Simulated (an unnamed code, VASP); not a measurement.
# Cross-check of ZrO2 (fluorite-type ZrO2, displaced supercell) between VASP and the unnamed code

Aim: how closely do two programs agree when they are given the same cell, functional and k mesh? Of the first pair: The structure shown is the start of the unnamed-code relaxation below; VASP solves that cell, so the two are compared at the walk's first step.

Program: the unnamed code. Level of theory: plane waves, with VASP 6.6.1 beside it; PBE. Results are calculated unless marked as measured.

### 1. The starting structure

The cell holds 96 atoms: 32 Zr and 64 O. Its edges and angles: a = 10.140 Å, b = 10.140 Å, c = 10.140 Å, α = 90.0°, β = 90.0°, γ = 90.0°. It derives from ZrO2 (fluorite-type), repeated 2×2×2. As first built, before any earlier steps moved the atoms or strained the cell (in the runner's words): fluorite-type ZrO2 (a = 5.07 A), 2 x 2 x 2 conventional cells; every coordinate displaced by a Gaussian of 0.09 A.

### 2. The unnamed code: relaxation, PBE

The unnamed code runs on its PAW soft_1 files.

The two programs are compared at the cell with which this relaxation starts, whose forces are those of its first step.

Contents of input.yaml:

```yaml
crystal:
  lattice:
    - [10.14, 0.0, 0.0]
    - [0.0, 10.14, 0.0]
    - [0.0, 0.0, 10.14]
  atoms:
    - { symbol: Zr, position: [0.00108, 0.01155, 0.00548] }
    - { symbol: O, position: [0.13218, 0.12372, 0.11893] }
    - { symbol: O, position: [0.38007, 0.37397, 0.37561] }
    - { symbol: Zr, position: [0.98575, 0.24968, 0.24693] }
    - { symbol: O, position: [0.10918, 0.36963, 0.36991] }
    - { symbol: O, position: [0.39033, 0.11862, 0.12613] }
    - { symbol: Zr, position: [0.23213, 0.00631, 0.26489] }
    - { symbol: O, position: [0.37596, 0.12697, 0.36677] }
    - { symbol: O, position: [0.13065, 0.37559, 0.12799] }
    - { symbol: Zr, position: [0.25489, 0.24047, 0.00208] }
    - { symbol: O, position: [0.37568, 0.37839, 0.10582] }
    - { symbol: O, position: [0.12477, 0.12594, 0.36726] }
    - { symbol: Zr, position: [0.00264, 0.00345, 0.51128] }
    - { symbol: O, position: [0.10549, 0.1234, 0.61346] }
    - { symbol: O, position: [0.37949, 0.38257, 0.88356] }
    - { symbol: Zr, position: [0.9963, 0.24402, 0.74312] }
    - { symbol: O, position: [0.12995, 0.37939, 0.87818] }
    - { symbol: O, position: [0.39155, 0.12199, 0.63368] }
    - { symbol: Zr, position: [0.24683, 0.9998, 0.74948] }
    - { symbol: O, position: [0.38569, 0.1211, 0.88277] }
    - { symbol: O, position: [0.12494, 0.36319, 0.63623] }
    - { symbol: Zr, position: [0.22687, 0.23696, 0.50547] }
    - { symbol: O, position: [0.39022, 0.36124, 0.62527] }
    - { symbol: O, position: [0.12952, 0.11552, 0.89449] }
    - { symbol: Zr, position: [0.01002, 0.50803, 0.99398] }
    - { symbol: O, position: [0.13165, 0.62865, 0.12528] }
    - { symbol: O, position: [0.37273, 0.88096, 0.36968] }
    - { symbol: Zr, position: [0.00626, 0.76179, 0.25565] }
    - { symbol: O, position: [0.11191, 0.87917, 0.37384] }
    - { symbol: O, position: [0.37779, 0.62949, 0.11973] }
[... 60 atom lines left out ...]
    - { symbol: Zr, position: [0.75284, 0.51639, 0.74308] }
    - { symbol: O, position: [0.86311, 0.64255, 0.88025] }
    - { symbol: O, position: [0.62905, 0.87845, 0.62334] }
    - { symbol: Zr, position: [0.75429, 0.7335, 0.51243] }
    - { symbol: O, position: [0.87744, 0.86482, 0.61443] }
    - { symbol: O, position: [0.61146, 0.6274, 0.86638] }
kpoints:
  mp_grid: { grid: [1, 1, 1] }
hamiltonian:
  xc: pbe
  pseudopotentials: { kind: paw, paw: { folder: soft_1 } }
scf:
  occupations: { method: fixed }
output:
  forces: true
relax:
  f_tol: 0.05
  max_steps: 150
  cell: {}
```

Started as:

```bash
$ dft run input.yaml --threads 4 --pin off --max-ram 8192MiB --backend cpu --events-out ev --progress --plain --runs-dir out
```

Numbers of over 12 decimals in the logs are rounded to 6 here.

What it wrote:

```text
Engine: dft, aarch64-unknown-linux-gnu
Pseudopotentials: kind: paw
Pseudopotential: Zr, paw, valence charge 12, recommended cutoff 420 eV (normal), soft_1/Zr.paw
Pseudopotential: O, paw, valence charge 6, recommended cutoff 420 eV (normal), soft_1/O.paw
Functional definition: PBE
  parameter kappa = 0.804
  parameter beta = 0.066725
  exchange = pbe_x(kappa = kappa, mu = beta*pi^2/3)
  correlation = pbe_c(beta = beta)
Crystal: 96 atoms, lattice volume = 1042.591 Å³
Basis set: ecut = 420 eV, 20341 PW (Γ), exchange–correlation on 144×144×144 points (8 copies of the dense FFT grid, shifted against one another)
Bands: 480, of which v1, the nominal top of the filled ones, is band 384 counted from 1 (383 counted from 0)
Symmetry: 1 space group operations
Space group: P1 (ITA 1), of the structure as read, at distance tolerance 1.0e-4 Å
k-points: 1
Non-local potential: Zr, projectors of the file, l = 0: 3, l = 1: 2, l = 2: 2, l = 3: 1
Non-local potential: O, projectors of the file, l = 0: 2, l = 1: 2, l = 2: 1
PAW form: soft (Blöchl's): semilocal exchange-correlation on the pseudo side does not see the compensation charge
PAW one-centre angular grid: Zr, 590 points (default); XC on 64 Gauss nodes
PAW one-centre angular grid: O, 110 points (default); XC on 64 Gauss nodes
Initial density: superposition of atomic densities (chi_scale 0.1, normalization cell, long waves kept (reshape's long-wave potential 0.22 eV rms))
Initial wavefunctions: pseudopotential atomic-orbital guess
Functional: x = pbe(κ = 0.804, μ = 0.219515), c = pbe(β = 0.066725)
SCF iter   1: F=—  HF=-170347.163254 eV  |F-HF|=—  |Δ(HF+E_count)|=         —  Δρ=6.53e-2  dr2=4.43e1  ethr=3.10e-3  ⟨swp⟩=4.0  Hψ=1461  notcnv=0  defer=92
preconditioner: auto → Resta (q_TF=auto, 2.593 Å⁻¹)  ε∞=4.3  [insulator: Δε(μ)=2.607 eV  Ē_g=16.873 eV  n_scr=304 (ndim 8)  ℏωp=30.5 eV  f_vac=0.000  ε∞_Penn≈4.3]
SCF iter   2: F=—  HF=-170341.932002 eV  |F-HF|=—  |Δ(HF+E_count)|=    5.23e0  Δρ=3.57e-2  dr2=9.66e0  ethr=3.10e-3  ⟨swp⟩=2.0  Hψ=772  notcnv=0  defer=92
SCF iter   3: F=—  HF=-170341.629841 eV  |F-HF|=—  |Δ(HF+E_count)|=   3.02e-1  Δρ=1.50e-2  dr2=2.92e0  ethr=1.26e-3  ⟨swp⟩=2.0  Hψ=579  notcnv=0  defer=93
SCF iter   4: F=—  HF=-170341.548573 eV  |F-HF|=—  |Δ(HF+E_count)|=   8.13e-2  Δρ=3.83e-3  dr2=1.42e-1  ethr=3.80e-4  ⟨swp⟩=2.0  Hψ=644  notcnv=0  defer=94
SCF iter   5: F=—  HF=-170341.659478 eV  |F-HF|=—  |Δ(HF+E_count)|=   1.11e-1  Δρ=3.26e-3  dr2=9.64e-2  ethr=1.84e-5  ⟨swp⟩=3.0  Hψ=648  notcnv=0  defer=94
SCF iter   6: F=—  HF=-170341.654150 eV  |F-HF|=—  |Δ(HF+E_count)|=   5.33e-3  Δρ=6.23e-4  dr2=3.04e-3  ethr=1.25e-5  ⟨swp⟩=2.0  Hψ=773  notcnv=0  defer=92
SCF iter   7: F=—  HF=-170341.659783 eV  |F-HF|=—  |Δ(HF+E_count)|=   5.63e-3  Δρ=3.74e-4  dr2=1.17e-3  ethr=3.95e-7  ⟨swp⟩=2.0  Hψ=647  notcnv=0  defer=94
SCF iter   8: F=—  HF=-170341.659811 eV  |F-HF|=—  |Δ(HF+E_count)|=   2.79e-5  Δρ=7.62e-5  dr2=4.25e-5  ethr=1.53e-7  ⟨swp⟩=2.0  Hψ=645  notcnv=0  defer=92
SCF iter   9: F=—  HF=-170341.662264 eV  |F-HF|=—  |Δ(HF+E_count)|=   2.45e-3  Δρ=2.69e-5  dr2=5.35e-6  ethr=5.53e-9  ⟨swp⟩=2.0  Hψ=741  notcnv=0  defer=91
SCF iter  10: F=—  HF=-170341.662272 eV  |F-HF|=—  |Δ(HF+E_count)|=   7.91e-6  Δρ=1.63e-5  dr2=2.10e-6  ethr=6.97e-10  ⟨swp⟩=2.0  Hψ=741  notcnv=0  defer=91
SCF iter  11: F=—  HF=-170341.662272 eV  |F-HF|=—  |Δ(HF+E_count)|=   8.94e-7  Δρ=3.41e-6  dr2=1.05e-7  ethr=2.74e-10  ⟨swp⟩=2.0  Hψ=645  notcnv=0  defer=91
SCF iter  12: F=-170341.662273 eV  HF=-170341.662273 eV  |F-HF|=1.17e-8  |Δ(HF+E_count)|=   2.76e-7  Δρ=1.56e-6  dr2=2.55e-8  ethr=1.30e-11  ⟨swp⟩=4.0  Hψ=1443  notcnv=0
SCF 1 converged in 12 iterations: F = -170341.662273 eV  dr2 = 2.55e-8
  greatest PAW one-centre occupation: 0.998 electrons in one spin orbital (limit 2), on the Zr atom at site 75 (counted from 0), in its partial waves of l = 0
relax step   1: F+E_penalty+E_count = -170341.66227274 eV  Δ(F+E_penalty+E_count) = +0.000e0 eV  max|allowed force component| = 5.290e0 eV/Å  Δτ_max = 0.0000 Å  P = +14.578 GPa  Ω = 1042.591 Å³  (12 SCF iters, dr2 threshold 1.00e-7 eV, accepted)
Crystal: 96 atoms, lattice volume = 1080.492 Å³
Basis set: ecut = 420 eV, 21163 PW (Γ), exchange–correlation on 144×144×144 points (8 copies of the dense FFT grid, shifted against one another)
Initial density: handed on by an earlier stage of this run
Initial wavefunctions: those handed on with the density
iter 1 solved again at ethr=3.83e-4 eV; its pass at ethr=3.10e-3 eV (dr2=2.94e0 eV) is discarded
SCF iter   1: F=—  HF=-170359.108937 eV  |F-HF|=—  |Δ(HF+E_count)|=         —  Δρ=1.90e-2  dr2=2.95e0  ethr=3.83e-4  ⟨swp⟩=1.0  Hψ=1776  notcnv=0  defer=90
preconditioner: auto → Resta (q_TF=auto, 2.577 Å⁻¹)  ε∞=4.3  [insulator: Δε(μ)=3.279 eV  Ē_g=16.492 eV  n_scr=304 (ndim 8)  ℏωp=30.0 eV  f_vac=0.032  ε∞_Penn≈4.3]
[...]
atom  93  O     -0.00027316    -0.00019312    -0.00047814
  atom  94  Zr     0.00036537     0.00019983    -0.00086593
  atom  95  O      0.00044815     0.00039319     0.00036728
  atom  96  O     -0.00023295    -0.00008359    -0.00065263
  max |Σ_I F_I| component: 1.01e-6 eV/Å
--- Stress (GPa, compression-positive) ---
        0.003381       0.031942      -0.000013
        0.031942       0.004142       0.000034
       -0.000013       0.000034      -0.001770
  P = ⅓ Tr σ = 0.0019 GPa (0.019 kbar)
--- Relaxed structure (16 steps of the walk, 15 accepted, 2 SCFs on fresh bases) ---
  F+E_penalty+E_count = -170366.62986760 eV   max|allowed force component| = 1.561e-3 eV/Å   (the final SCF, on the basis selected at the relaxed cell)
  cell:  # Å, volume = 1112.5611 Å³
    - [10.320400, 0.431378, -1.971558310889469e-7]
    - [0.431378, 10.320373, -2.6129221929303666e-6]
    - [-1.971558310889469e-7, -2.6129221929303666e-6, 10.463846]
  atoms:
    - { symbol: Zr, position: [-0.00052005, 0.00019184, 0.00677455] }
    - { symbol: O, position: [0.121653, 0.122362, 0.098470] }
    - { symbol: O, position: [0.410469, 0.411180, 0.340747] }
    - { symbol: Zr, position: [0.998616, 0.249327, 0.245851] }
    - { symbol: O, position: [0.160469, 0.411179, 0.411879] }
    - { symbol: O, position: [0.376444, 0.127154, 0.154155] }
    - { symbol: Zr, position: [0.248617, -0.000673381, 0.245849] }
    - { symbol: O, position: [0.410470, 0.161180, 0.411881] }
    - { symbol: O, position: [0.126444, 0.377154, 0.154154] }
    - { symbol: Zr, position: [0.249483, 0.250191, 0.00677414] }
    - { symbol: O, position: [0.371654, 0.372363, 0.098470] }
    - { symbol: O, position: [0.160471, 0.161180, 0.340744] }
    - { symbol: Zr, position: [-0.00138279, -0.000670655, 0.506777] }
    - { symbol: O, position: [0.126445, 0.127155, 0.598470] }
    - { symbol: O, position: [0.337629, 0.338339, 0.840744] }
    - { symbol: Zr, position: [0.999481, 0.250193, 0.745846] }
    - { symbol: O, position: [0.087631, 0.338340, 0.911878] }
    - { symbol: O, position: [0.371654, 0.122364, 0.654157] }
    - { symbol: Zr, position: [0.249482, 1.000191, 0.745851] }
    - { symbol: O, position: [0.337627, 0.088338, 0.911880] }
    - { symbol: O, position: [0.121654, 0.372365, 0.654154] }
    - { symbol: Zr, position: [0.248616, 0.249327, 0.506775] }
    - { symbol: O, position: [0.376446, 0.377153, 0.598470] }
    - { symbol: O, position: [0.087628, 0.088338, 0.840744] }
    - { symbol: Zr, position: [-0.000517518, 0.500193, 1.006774] }
    - { symbol: O, position: [0.121652, 0.622364, 0.098469] }
    - { symbol: O, position: [0.410469, 0.911179, 0.340745] }
    - { symbol: Zr, position: [-0.00138261, 0.749327, 0.245848] }
    - { symbol: O, position: [0.160469, 0.911181, 0.411880] }
    - { symbol: O, position: [0.376442, 0.627156, 0.154153] }
    - { symbol: Zr, position: [0.248617, 0.499328, 0.245849] }
    - { symbol: O, position: [0.410468, 0.661179, 0.411880] }
    - { symbol: O, position: [0.126445, 0.877156, 0.154157] }
    - { symbol: Zr, position: [0.249480, 0.750192, 1.006775] }
    - { symbol: O, position: [0.371652, 0.872365, 0.098469] }
    - { symbol: O, position: [0.160469, 0.661181, 0.340745] }
    - { symbol: Zr, position: [-0.00138365, 0.499325, 0.506773] }
[...]
- { symbol: Zr, position: [0.999481, 0.750192, 0.745852] }
[...]
- { symbol: Zr, position: [0.249482, 0.500192, 0.745849] }
[...]
- { symbol: Zr, position: [0.248617, 0.749328, 0.506777] }
[...]
- { symbol: Zr, position: [0.499481, 1.000194, 1.006774] }
[...]
- { symbol: Zr, position: [0.498616, 0.249327, 0.245849] }
[...]
- { symbol: Zr, position: [0.748616, 0.999328, 0.245849] }
[...]
- { symbol: Zr, position: [0.749481, 0.250192, 1.006776] }
[...]
- { symbol: Zr, position: [0.498615, 0.999326, 0.506775] }
[...]
- { symbol: Zr, position: [0.499483, 0.250193, 0.745851] }
[...]
- { symbol: Zr, position: [0.749482, 0.000194026, 0.745849] }
[...]
- { symbol: Zr, position: [0.748618, 0.249328, 0.506774] }
[...]
- { symbol: Zr, position: [0.499480, 0.500190, 0.00677513] }
[...]
- { symbol: Zr, position: [0.498615, 0.749328, 0.245849] }
[...]
- { symbol: Zr, position: [0.748616, 0.499326, 0.245851] }
[...]
- { symbol: Zr, position: [0.749482, 0.750191, 0.00677573] }
[...]
- { symbol: Zr, position: [0.498617, 0.499327, 0.506776] }
    - { symbol: O, position: [0.626445, 0.627156, 0.598469] }
    - { symbol: O, position: [0.837628, 0.838340, 0.840745] }
    - { symbol: Zr, position: [0.499480, 0.750192, 0.745850] }
    - { symbol: O, position: [0.587627, 0.838337, 0.911882] }
    - { symbol: O, position: [0.871653, 0.622365, 0.654154] }
    - { symbol: Zr, position: [0.749482, 0.500192, 0.745848] }
    - { symbol: O, position: [0.837628, 0.588342, 0.911877] }
    - { symbol: O, position: [0.621652, 0.872364, 0.654155] }
    - { symbol: Zr, position: [0.748616, 0.749327, 0.506774] }
    - { symbol: O, position: [0.876443, 0.877156, 0.598471] }
    - { symbol: O, position: [0.587628, 0.588337, 0.840743] }
```

Run time: 4.5 min. Hardware: 4 threads of Arm Neoverse V1, shared host; peak memory 1.6 GiB.

Reading the cycles: dr2 is the Hartree energy of the density residual (eV), the measure of convergence; HF is the Harris–Foulkes estimate of the energy, which meets the free energy F at convergence.

### 3. VASP: single point, PBE, start cell, pair 1

The same cell, functional and mesh now go to VASP, with its own data sets.

Lines of VASP's logs that name or quote its potential files are left out.

Contents of INCAR:

```
SYSTEM = ZrO2
PREC = Accurate
ENCUT = 520
EDIFF = 1E-06
NELM = 120
ISMEAR = 0
SIGMA = 0.01
LREAL = Auto
ALGO = Normal
GGA = PE
NBANDS = 456
LASPH = .TRUE.
LORBIT = 11
LWAVE = .FALSE.
LCHARG = .FALSE.
ISIF = 2
GGA_COMPAT = .FALSE.
EFERMI = MIDGAP
NCORE = 2
```

Contents of POSCAR:

```
ZrO2
1.0
   10.1400000000      0.0000000000      0.0000000000
    0.0000000000     10.1400000000      0.0000000000
    0.0000000000      0.0000000000     10.1400000000
Zr O
32 64
Direct
    0.0010848126      0.0115483235      0.0054832347
    0.9857495069      0.2496844181      0.2469329389
    0.2321301775      0.0063116371      0.2648915187
    0.2548915187      0.2404733728      0.0020808679
    0.0026429980      0.0034516765      0.5112820513
    0.9963017751      0.2440236686      0.7431163708
    0.2468343195      0.9998027613      0.7494773176
    0.2268737673      0.2369625247      0.5054733728
    0.0100197239      0.5080276134      0.9939842209
    0.0062623274      0.7617948718      0.2556508876
    0.2521005917      0.5112130178      0.2398717949
    0.2470019724      0.7543392505      0.9983530572
    0.0055029586      0.4901676529      0.5017061144
    0.9986489152      0.7360059172      0.7610946746
    0.2454536489      0.4930177515      0.7371499014
    0.2463116371      0.7683136095      0.5058875740
    0.5065680473      0.9958284024      0.9975147929
    0.5041715976      0.2492702170      0.2510946746
    0.7481656805      0.9959467456      0.2386883629
    0.7387179487      0.2671696252      0.9980670611
    0.5029783037      0.9842998028      0.5173668639
    0.5015680473      0.2430867850      0.7480177515
    0.7568343195      0.0045956607      0.7476232742
    0.7476134122      0.2524358974      0.5167948718
    0.4848816568      0.4907199211      0.0021499014
    0.5035700197      0.7579783037      0.2464694280
    0.7567159763      0.4969033531      0.2473372781
    0.7456508876      0.7532445759      0.0054339250
    0.4936390533      0.5044575937      0.4965581854
    0.5100690335      0.7528698225      0.7352564103
[... 60 atom lines left out ...]
    0.6181558185      0.8835502959      0.8790828402
    0.8647928994      0.6295562130      0.6316962525
    0.8631065089      0.6425542406      0.8802465483
    0.6290532544      0.8784516765      0.6233431953
    0.8774358974      0.8648224852      0.6144280079
    0.6114595661      0.6273964497      0.8663806706
```

Contents of KPOINTS:

```
Automatic mesh
0
Gamma
1 1 1
0 0 0
```

PAW data sets: Zr_sv and O (PBE family, release 64).

Started as:

```bash
$ mpirun -np 8 vasp_gam
```

What it wrote:

```text
[banner, memory and clock lines left out]
running    8 mpi-ranks, on    1 nodes
[...]
LDA part: xc-table for (Slater+PW92), standard interpolation
 POSCAR, INCAR and KPOINTS ok, starting setup
[...]
entering main loop
       N       E                     dE             d eps       ncg     rms          rms(c)
DAV:   1     0.120573154991E+05    0.12057E+05   -0.48200E+05   912   0.184E+03
DAV:   2     0.429858404492E+03   -0.11627E+05   -0.11062E+05  1128   0.560E+02
DAV:   3    -0.100615267165E+04   -0.14360E+04   -0.14234E+04  1112   0.194E+02
DAV:   4    -0.109214572954E+04   -0.85993E+02   -0.85857E+02  1464   0.408E+01
[...]
DAV:  16    -0.892233146774E+03   -0.47320E-05   -0.37766E-05  1040   0.105E-02    0.909E-03
DAV:  17    -0.892233148755E+03   -0.19803E-05   -0.84610E-06   968   0.496E-03    0.636E-03
DAV:  18    -0.892233148707E+03    0.47919E-07   -0.25516E-06   720   0.302E-03
   1 F= -.89223315E+03 E0= -.89223315E+03  d E =0.000000E+00
```

[end of part 1 of 2]

[Lines on the potential files, build, host, timing and source positions are cut from VASP's logs without a mark.]

[Logs are printed without paths, hosts, clocks, repeated set-up lines and the standing remarks that a program may print on its own settings, such as how far it seeks lower states.]

[Hosts, paths, dates, database ids (printed as entryN), source tags and the programs' standing remarks are cut or masked in the printed files.]

[VASP runs that did not converge can be left out without a line of their own.]
